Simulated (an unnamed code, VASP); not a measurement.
**Zr2CO2: VASP beside the unnamed code**

```xyz
5
Lattice="3.1314 0.0000 0.0000 -1.5657 2.7673 0.0000 0.0000 0.0000 34.0000" Properties=species:S:1:pos:R:3 pbc="T T T"
Zr    0.0000    1.8614   18.4788
Zr    1.5657    0.9059   15.5212
C     0.0000    0.0000   17.0000
O     0.0000    0.0356   19.5674
O     0.0000   -0.0356   14.4326
```

Change from the starting cell: strain along x -0.020, atoms relaxed.

Alike in both runs: functional PBE; dispersion D3(BJ); k mesh 12 × 12 × 1; occupations gaussian, width 0.02 eV; no spin polarisation.

The unnamed code relaxed the structure, and its values are those at the end. VASP's run is a single point on that final structure, the one shown.

|  | VASP | unnamed code |
| --- | --- | --- |
| version | VASP 6.6.1 | unnamed code |
| potentials or method | VASP PAW PBE potentials, release 64 (Zr_sv, C, O) | scalar-relativistic, plane waves, PAW |
| plane-wave cutoff (eV) | 520 | 420 |
| valence electrons in the cell | 40 | 40 |

VASP gave:

| Item | Value |
| --- | --- |
| gap on the k mesh at the Fermi level (eV) | 0.51 |
| least direct gap on the mesh (eV) | 0.68 |
| rms of the force components (eV/Å) | 0.010 |

What did the unnamed code give for the same quantities?

gap on the k mesh at the Fermi level (eV): 0.51; least direct gap on the mesh (eV): 0.68; rms of the force components (eV/Å): 0.002.

With one functional, cell and mesh, what is left measures potentials, basis and numerics. The unnamed code warned: «stress_scf_threshold_loose».

Run times:

|  | VASP | unnamed code |
| --- | --- | --- |
| wall time | not given | 94 s |
| run on | 1 core | 1 thread |
| processor | AMD EPYC 9R14 (Zen 4) | not recorded |
| launch command | `mpirun -np 1 vasp_std > vasp.out` | `dft run input.yaml --threads 1 --pin off --max-ram 3072MiB --backend cpu --events-out ev --progress --plain --runs-dir out` |

Each run was timed once on a shared host, so it is rough. The unnamed code's time covers its whole relaxation, of 5 steps. The unnamed code was a development build. These times show the scale of the cost.
